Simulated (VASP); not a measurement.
Method: PBE GGA, VASP's PBE PAW potentials (set 64) (plane waves; VASP).

VASP ran on this input.

### KPOINTS
```
Automatic mesh
0
Gamma
10 10 10
0 0 0
```

**POSCAR**
```
HgS
1
   -0.0000000000     2.9931106648     2.9931106648
    2.9931106648     0.0000000000     2.9931106648
    2.9931106648     2.9931106648     0.0000000000
Hg S
1 1
Direct
  0.0000000000   0.0000000000   0.0000000000
  0.2500000000   0.2500000000   0.2500000000
```

INCAR:
```
SYSTEM=HgS
PREC=Accurate; ENCUT=350; LREAL=.False.
LASPH=.True.
EDIFF=1E-6; NELM=100; ALGO=Normal
LMAXMIX=6
ISMEAR=1; SIGMA=0.1
GGA=PE
IBRION=2; NSW=60; ISIF=3
EDIFFG=-0.01
LWAVE=.False.; LCHARG=.False.
```

POTCAR, in this order: Hg S (PBE.64 set). Program: vasp_std.

Output

### OSZICAR
```
       N       E                     dE             d eps       ncg     rms          rms(c)
DAV:   1     0.915122161537E+02    0.91512E+02   -0.70255E+03  1254   0.898E+02
DAV:   2    -0.126230787604E+01   -0.92775E+02   -0.87698E+02  1407   0.252E+02
DAV:   3    -0.497351057843E+01   -0.37112E+01   -0.36985E+01  1447   0.521E+01
DAV:   4    -0.500193049290E+01   -0.28420E-01   -0.28415E-01  1382   0.465E+00
DAV:   5    -0.500235643543E+01   -0.42594E-03   -0.42594E-03  1437   0.556E-01    0.942E+00
DAV:   6    -0.456021971927E+01    0.44214E+00   -0.93912E-01  1813   0.149E+01    0.729E+00
DAV:   7    -0.455450542302E+01    0.57143E-02   -0.17396E-01  1257   0.340E+00    0.349E+00
DAV:   8    -0.455260487820E+01    0.19005E-02   -0.19117E-02  1332   0.201E+00    0.276E-01
DAV:   9    -0.455221441503E+01    0.39046E-03   -0.30316E-03  1402   0.915E-01    0.924E-02
DAV:  10    -0.455224691212E+01   -0.32497E-04   -0.27806E-04  1302   0.205E-01    0.739E-02
DAV:  11    -0.455225190848E+01   -0.49964E-05   -0.21537E-05  1387   0.376E-02    0.768E-02
DAV:  12    -0.455225246159E+01   -0.55311E-06   -0.14952E-06   887   0.853E-03
   1 F= -.45522525E+01 E0= -.45523156E+01  d E =-.455225E+01
       N       E                     dE             d eps       ncg     rms          rms(c)
DAV:   1    -0.455417883702E+01   -0.19269E-02   -0.39972E-02  1262   0.259E+00    0.332E-01
DAV:   2    -0.455248732778E+01    0.16915E-02   -0.39945E-03  1302   0.995E-01    0.125E-01
DAV:   3    -0.455229828812E+01    0.18904E-03   -0.56017E-04  1312   0.267E-01    0.126E-01
DAV:   4    -0.455227613807E+01    0.22150E-04   -0.37371E-05  1272   0.641E-02    0.185E-02
DAV:   5    -0.455227222434E+01    0.39137E-05   -0.13662E-05  1392   0.591E-02    0.733E-03
DAV:   6    -0.455227196908E+01    0.25526E-06   -0.14609E-06   686   0.166E-02
   2 F= -.45522720E+01 E0= -.45523350E+01  d E =-.195075E-04
       N       E                     dE             d eps       ncg     rms          rms(c)
DAV:   1    -0.455269325150E+01   -0.42103E-03   -0.82028E-03  1247   0.117E+00    0.157E-01
DAV:   2    -0.455233779427E+01    0.35546E-03   -0.82749E-04  1307   0.451E-01    0.560E-02
DAV:   3    -0.455229946746E+01    0.38327E-04   -0.11888E-04  1282   0.122E-01    0.540E-02
DAV:   4    -0.455229881244E+01    0.65502E-06   -0.72994E-06  1282   0.294E-02
   3 F= -.45522988E+01 E0= -.45523619E+01  d E =-.463509E-04
       N       E                     dE             d eps       ncg     rms          rms(c)
DAV:   1    -0.455234918301E+01   -0.49716E-04   -0.10346E-03  1267   0.410E-01    0.545E-02
DAV:   2    -0.455230222532E+01    0.46958E-04   -0.10557E-04  1312   0.160E-01    0.205E-02
DAV:   3    -0.455229743553E+01    0.47898E-05   -0.15459E-05  1252   0.436E-02    0.201E-02
DAV:   4    -0.455229797358E+01   -0.53805E-06   -0.96773E-07   616   0.109E-02
   4 F= -.45522980E+01 E0= -.45523611E+01  d E =-.455120E-04
```

### OUTCAR
```
------------------------ aborting loop because EDIFF is reached ----------------------------------------
  FORCE on cell =-STRESS in cart. coord.  units (eV):
  Direction    XX          YY          ZZ          XY          YZ          ZX
  --------------------------------------------------------------------------------------
  Total       -0.0000997     -0.0000997     -0.0000997      0.0000000      0.0000000     -0.0000000
  in kB       -0.0029756     -0.0029756     -0.0029756      0.0000000      0.0000000     -0.0000000
  external PRESSURE =      -0.0029756 kB  Pullay stress =       0.0000000 kB
  volume of cell :       53.70
      direct lattice vectors                 reciprocal lattice vectors
     0.000000000  2.994460867  2.994460867    -0.166974966  0.166974966  0.166974966
     2.994460867  0.000000000  2.994460867     0.166974966 -0.166974966  0.166974966
     2.994460867  2.994460867  0.000000000     0.166974966  0.166974966 -0.166974966
  FREE ENERGIE OF THE ION-ELECTRON SYSTEM (eV)
  ---------------------------------------------------
  free  energy   TOTEN  =        -4.5522979736 eV

  energy  without entropy=       -4.5524873142  energy(sigma->0) =       -4.55236109

 reached required accuracy - stopping structural energy minimisation
```
(Selected blocks of OUTCAR.)

**CONTCAR**
```
HgS
   1.00000000000000
     0.0000000000000000    2.9944608665180850    2.9944608665180850
     2.9944608665180850    0.0000000000000000    2.9944608665180850
     2.9944608665180850    2.9944608665180850    0.0000000000000000
  Hg              S
     1     1
Direct
     0.0000000000000000    0.0000000000000000    0.0000000000000000
     0.2500000000000000    0.2500000000000000    0.2500000000000000
```

The compound is HgS in the zinc blende structure, metacinnabar; cinnabar is the stable form. This run relaxes it. Symmetry was kept, so distortions that lower it aren't found. The start is the result of an earlier pass.
